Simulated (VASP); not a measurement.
Input for VASP

**POSCAR**
```
HgSe
1
    0.0000000000     3.0400000000     3.0400000000
    3.0400000000     0.0000000000     3.0400000000
    3.0400000000     3.0400000000     0.0000000000
Hg Se
1 1
Direct
  0.0000000000   0.0000000000   0.0000000000
  0.2500000000   0.2500000000   0.2500000000
```

**KPOINTS**
```
Automatic mesh
0
Gamma
6 6 6
0 0 0
```

INCAR:
```
SYSTEM = HgSe
PREC = Accurate
ENCUT = 400
EDIFF = 1E-6
NELM = 60
ALGO = VeryFast
LREAL = .FALSE.
LASPH = .TRUE.
ISMEAR = 0
SIGMA = 0.05
GGA = PE
LMAXMIX = 6
LWAVE = .FALSE.
LCHARG = .FALSE.
ISIF = 2
NELMDL = -1
```

POTCAR, in this order: Hg Se (PBE.64 set). Program: vasp_std.

Output

**standard output**
```
...
RMM:  21     0.930716994808E+03    0.10877E+00    0.15687E+00   832   0.599E+01    0.164E+02
RMM:  22     0.930784175680E+03    0.67181E-01    0.81528E-01   832   0.583E+01    0.176E+02
RMM:  23     0.930854067114E+03    0.69891E-01    0.76685E-01   832   0.569E+01    0.189E+02
RMM:  24     0.930908789441E+03    0.54722E-01    0.50320E-01   832   0.555E+01    0.200E+02
RMM:  25     0.930967203629E+03    0.58414E-01    0.57369E-01   832   0.542E+01    0.213E+02
RMM:  26     0.931015055139E+03    0.47852E-01    0.56060E-01   832   0.530E+01    0.225E+02
RMM:  27     0.931050006006E+03    0.34951E-01    0.32867E-01   832   0.519E+01    0.239E+02
RMM:  28     0.931067180966E+03    0.17175E-01    0.21365E-01   832   0.508E+01    0.251E+02
RMM:  29     0.931079449207E+03    0.12268E-01    0.96293E-02   832   0.498E+01    0.266E+02
RMM:  30     0.931070504871E+03   -0.89443E-02   -0.76154E-02   832   0.488E+01    0.279E+02
RMM:  31     0.931049775333E+03   -0.20730E-01   -0.21542E-01   831   0.480E+01    0.294E+02
RMM:  32     0.931014434573E+03   -0.35341E-01   -0.35531E-01   831   0.471E+01    0.307E+02
RMM:  33     0.930968591586E+03   -0.45843E-01   -0.47860E-01   832   0.463E+01    0.322E+02
RMM:  34     0.930919907645E+03   -0.48684E-01   -0.47499E-01   831   0.455E+01    0.336E+02
RMM:  35     0.930891647473E+03   -0.28260E-01   -0.54102E-01   811   0.448E+01    0.350E+02
RMM:  36     0.930873749253E+03   -0.17898E-01   -0.43405E-01   825   0.441E+01    0.362E+02
RMM:  37     0.930852059052E+03   -0.21690E-01   -0.31719E-01   832   0.434E+01    0.377E+02
RMM:  38     0.930845558066E+03   -0.65010E-02   -0.51562E-02   832   0.428E+01    0.396E+02
RMM:  39     0.930853556045E+03    0.79980E-02    0.61504E-02   832   0.421E+01    0.418E+02
RMM:  40     0.930880128310E+03    0.26572E-01    0.25217E-01   832   0.415E+01    0.441E+02
RMM:  41     0.930920864758E+03    0.40736E-01    0.40079E-01   832   0.410E+01    0.465E+02
RMM:  42     0.930973976750E+03    0.53112E-01    0.50022E-01   832   0.404E+01    0.490E+02
RMM:  43     0.931040488128E+03    0.66511E-01    0.63809E-01   832   0.399E+01    0.516E+02
RMM:  44     0.931106455599E+03    0.65967E-01    0.59833E-01   832   0.394E+01    0.542E+02
RMM:  45     0.931173119914E+03    0.66664E-01    0.61461E-01   832   0.389E+01    0.569E+02
RMM:  46     0.931238446255E+03    0.65326E-01    0.57746E-01   829   0.384E+01    0.596E+02
RMM:  47     0.931305848469E+03    0.67402E-01    0.61407E-01   813   0.380E+01    0.629E+02
RMM:  48     0.931365723677E+03    0.59875E-01    0.42844E-01   832   0.376E+01    0.658E+02
RMM:  49     0.931403879691E+03    0.38156E-01    0.37915E-01   831   0.371E+01    0.688E+02
RMM:  50     0.931427931622E+03    0.24052E-01    0.26609E-01   829   0.367E+01    0.717E+02
RMM:  51     0.931447100468E+03    0.19169E-01    0.20328E-01   832   0.363E+01    0.745E+02
RMM:  52     0.931596157544E+03    0.14906E+00    0.42130E-02   813   0.360E+01    0.768E+02
RMM:  53     0.931632088319E+03    0.35931E-01    0.15247E-01   828   0.356E+01    0.797E+02
RMM:  54     0.931653587621E+03    0.21499E-01    0.21679E-01   832   0.352E+01    0.826E+02
RMM:  55     0.931669143405E+03    0.15556E-01    0.15153E-01   832   0.348E+01    0.854E+02
RMM:  56     0.931692801387E+03    0.23658E-01    0.22587E-01   832   0.345E+01    0.883E+02
RMM:  57     0.932146044810E+03    0.45324E+00   -0.20362E-01   813   0.345E+01    0.889E+02
RMM:  58     0.932368157395E+03    0.22211E+00    0.65988E-01   825   0.342E+01    0.904E+02
RMM:  59     0.932374633432E+03    0.64760E-02    0.29049E-01   832   0.338E+01    0.937E+02
RMM:  60     0.932368095451E+03   -0.65380E-02    0.13325E-01   830   0.334E+01

 -----------------------------------------------------------------------------
|                                                                             |
|           W    W    AA    RRRRR   N    N  II  N    N   GGGG   !!!           |
|           W    W   A  A   R    R  NN   N  II  NN   N  G    G  !!!           |
|           W    W  A    A  R    R  N N  N  II  N N  N  G       !!!           |
|           W WW W  AAAAAA  RRRRR   N  N N  II  N  N N  G  GGG   !            |
|           WW  WW  A    A  R   R   N   NN  II  N   NN  G    G                |
|           W    W  A    A  R    R  N    N  II  N    N   GGGG   !!!           |
|                                                                             |
|     The electronic self-consistency was not achieved in the given           |
|     number of steps (NELM). The forces and other quantities evaluated       |
|     might not be reliable so examine the results carefully. If you find     |
|     spurious results, we suggest increasing NELM, if you were close to      |
|     convergence or switching to a different ALGO or adjusting the           |
|     density mixing parameters otherwise.                                    |
|                                                                             |
 -----------------------------------------------------------------------------

   1 F= 0.93236810E+03 E0= 0.93236963E+03  d E =-.306575E-02
```

**OUTCAR**
```
------------------------ aborting loop EDIFF was not reached (unconverged)  ----------------------------
  FORCE on cell =-STRESS in cart. coord.  units (eV):
  Direction    XX          YY          ZZ          XY          YZ          ZX
  --------------------------------------------------------------------------------------
  Total      336.6338218    336.6338218    336.6338218     -0.0000000     -0.0000000     -0.0000000
  in kB     9598.8141609   9598.8141609   9598.8141609     -0.0000000     -0.0000000     -0.0000000
  external PRESSURE =    9598.8141609 kB  Pullay stress =       0.0000000 kB
  volume of cell :       56.19
      direct lattice vectors                 reciprocal lattice vectors
     0.000000000  3.040000000  3.040000000    -0.164473684  0.164473684  0.164473684
     3.040000000  0.000000000  3.040000000     0.164473684 -0.164473684  0.164473684
     3.040000000  3.040000000  0.000000000     0.164473684  0.164473684 -0.164473684
  FREE ENERGIE OF THE ION-ELECTRON SYSTEM (eV)
  ---------------------------------------------------
  free  energy   TOTEN  =       932.3680954506 eV

  energy  without entropy=      932.3711612043  energy(sigma->0) =      932.36962833
```
(Selected blocks of OUTCAR.)

Task: Read the log: what went wrong, and how is it fixed?

Result: The cause: ALGO = VeryFast starts from random orbitals with almost no delay (NELMDL = -1). The run did not converge; its last values are not results. Against the sound run, the energy per atom (σ→0) increases by 468.186 eV/atom; the pressure rises by 954.90 GPa. To mend it, set ALGO = Normal, remove NELMDL.

The mended run (PBE GGA, plane waves, VASP's PBE PAW potentials (set 64)) converges, and its OSZICAR ends with
```
   1 F= -.40032164E+01 E0= -.40030378E+01  d E =-.357089E-03
```

The compound is HgSe in the zinc blende structure. The cell was not relaxed at this level.
